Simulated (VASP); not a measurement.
Consider the following.

```yaml
crystal:
  lattice:
    - [0.00000, 3.03969, 3.03969]
    - [3.03969, 0.00000, 3.03969]
    - [3.03969, 3.03969, 0.00000]
  atoms:
    - { symbol: Cd, position: [0.00000, 0.00000, 0.00000] }
    - { symbol: Se, position: [0.25000, 0.25000, 0.25000] }
```

All values below come from PBEsol GGA, VASP's PBE PAW potentials (set 64) (plane waves; VASP). Numerical set-up: 480 eV cut-off, 10×10×10 Γ-centred mesh, Gaussian smearing of 0.050 eV, potentials Cd Se.

Stress in GPa, positive for a compressed cell; the cube axes lie along x, y and z, and the ions stay on their sites.

| strain | σxx | σyy | σzz |
|---|---|---|---|
| none | 0.37 | 0.37 | 0.37 |
| εzz = +0.5 % | 0.14 | 0.14 | 0.05 |
| εzz = -0.5 % | 0.62 | 0.62 | 0.70 |
| εzz = +1.0 % | -0.09 | -0.09 | -0.27 |
| εzz = -1.0 % | 0.87 | 0.87 | 1.03 |
| εzz = +1.5 % | -0.31 | -0.31 | -0.59 |
| εzz = -1.5 % | 1.13 | 1.13 | 1.37 |
| εzz = +2.0 % | -0.53 | -0.53 | -0.91 |
| εzz = -2.0 % | 1.40 | 1.40 | 1.71 |

### Question
Fit C11 and C12 to these rows, and predict the stress for εzz = +3.0 %.

### Answer
Least squares on Δσ_i = −C11 ε_i − C12 (ε_j + ε_k) over all components shown gives C11 = 65 GPa and C12 = 48 GPa, and so σxx, σyy, σzz = -1.07, -1.07, -1.59 GPa. The run gave -0.94, -0.94, -1.52 GPa; the difference holds the non-linear terms and numerical noise.

Left out are shears, moved atoms, failed runs and, from the fit, strains over 2.5 %.

The compound is CdSe in the zinc blende structure, whereas wurtzite is the usual form.
